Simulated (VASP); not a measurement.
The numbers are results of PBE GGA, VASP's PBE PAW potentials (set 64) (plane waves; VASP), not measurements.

Input for VASP

**KPOINTS**
```
kpoints
0
G
 6 6 6
```

### INCAR
```
SYSTEM = Mg2Si
PREC = Accurate
ENCUT = 400
EDIFF = 1E-8
NELM = 100
ALGO = Normal
LREAL = .FALSE.
LASPH = .TRUE.
ISMEAR = 0
SIGMA = 0.05
GGA = PE
LWAVE = .FALSE.
LCHARG = .FALSE.
ISIF = 2
```

**POSCAR**
```
Mg2Si
1
    0.0000000000     3.2385000000     3.2385000000
    3.2385000000     0.0000000000     3.2385000000
    3.2385000000     3.2385000000     0.0000000000
Mg Si
2 1
Direct
  0.2500000000   0.2500000000   0.2500000000
  0.7500000000   0.7500000000   0.7500000000
  0.0000000000   0.0000000000   0.0000000000
```

POTCAR, in this order: Mg Si (PBE.64 set). Program: vasp_std.

### Question
What will the output report for the number of irreducible k-points (NKPTS), number of bands (NBANDS), largest plane-wave count, number of space-group operations, FFT grid (NGX, NGY, NGZ)?

### Answer

| Item | Result |
|---|---|
| number of irreducible k-points (NKPTS) | 16 |
| number of bands (NBANDS) | 8 |
| largest plane-wave count | 1258 |
| number of space-group operations | 48 |
| FFT grid (NGX, NGY, NGZ) | 30 × 30 × 30 |

The compound is Mg2Si in the antifluorite structure. The cell was not relaxed at this level. The run is one of a series of settings (EDIFF = 1E-8 against the base run), some of them coarse on purpose.
